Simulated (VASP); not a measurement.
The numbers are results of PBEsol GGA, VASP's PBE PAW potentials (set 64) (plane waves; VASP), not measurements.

VASP ran on this input.

File POSCAR:
```
Nb3Sn
1.0
  5.2097148185   0.0000000000   0.0000000000
  0.0000000000   5.2097148185   0.0000000000
  0.0000000000   0.0000000000   5.2097148185
Nb Sn
6 2
Direct
  0.2500000000   0.0000000000   0.5000000000
  0.5000000000   0.2500000000   0.0000000000
  0.5000000000   0.7500000000   0.0000000000
  0.7500000000   0.0000000000   0.5000000000
  0.0000000000   0.5000000000   0.7500000000
  0.0000000000   0.5000000000   0.2500000000
  0.5000000000   0.5000000000   0.5000000000
  0.0000000000   0.0000000000   0.0000000000
```

**INCAR**
```
SIGMA  =  0.1   # width (eV)
PSTRESS  =  50
PREC  =  Accurate
LMAXMIX  =  4
NELM  =  100   # most electronic steps
LCHARG  =  F
LASPH  =  T   # aspherical one-centre terms
ISMEAR  =  1
LWAVE  =  F
ISIF  =  3   # ions, shape and volume
EDIFFG  =  -0.02   # ionic stop
IBRION  =  2
ENCUT  =  500
GGA  =  PS   # PBEsol
ALGO  =  Normal   # blocked Davidson
SYSTEM  =  Nb3Sn
NSW  =  40
LREAL  =  F
EDIFF  =  1E-6
```

KPOINTS:
```
Automatic mesh
0
Gamma
6 6 6
0 0 0
```

POTCAR, in this order: Nb_sv Sn_d (PBE.64 set). Program: vasp_std.

Unless said otherwise, spin-orbit coupling is left out, though it shifts the bands of the heavy elements here.

### Question
What does the run give for the energy per atom (σ→0), pressure, band gap (on the k-mesh)?

### Answer

```json
{
  "energy per atom (σ→0)": "-9.486 eV/atom",
  "band gap (on the k-mesh)": "none (metal, semimetal or under 0.01 eV)",
  "pressure": "4.89 GPa"
}
```

OSZICAR (F and E0 in the last line include the pressure–volume term from PSTRESS; the energy per atom above doesn't):
```
...
DAV:   7    -0.758864942328E+02    0.28950E+00   -0.20737E+00  3944   0.722E+00    0.269E+00
DAV:   8    -0.758851261145E+02    0.13681E-02   -0.25939E-01  4008   0.270E+00    0.652E-01
DAV:   9    -0.758859552484E+02   -0.82913E-03   -0.40883E-02  3992   0.111E+00    0.382E-01
DAV:  10    -0.758865727773E+02   -0.61753E-03   -0.66546E-03  4208   0.393E-01    0.645E-02
DAV:  11    -0.758865483574E+02    0.24420E-04   -0.53103E-04  3496   0.121E-01    0.277E-02
DAV:  12    -0.758865344571E+02    0.13900E-04   -0.58361E-05  4248   0.431E-02    0.454E-03
DAV:  13    -0.758865341134E+02    0.34369E-06   -0.53505E-06  2656   0.129E-02
   1 F= -.71473866E+02 E0= -.71471725E+02  d E =-.714739E+02
```

The compound is Nb3Sn in the A15 structure. It was relaxed first under an external pressure of 5 GPa.
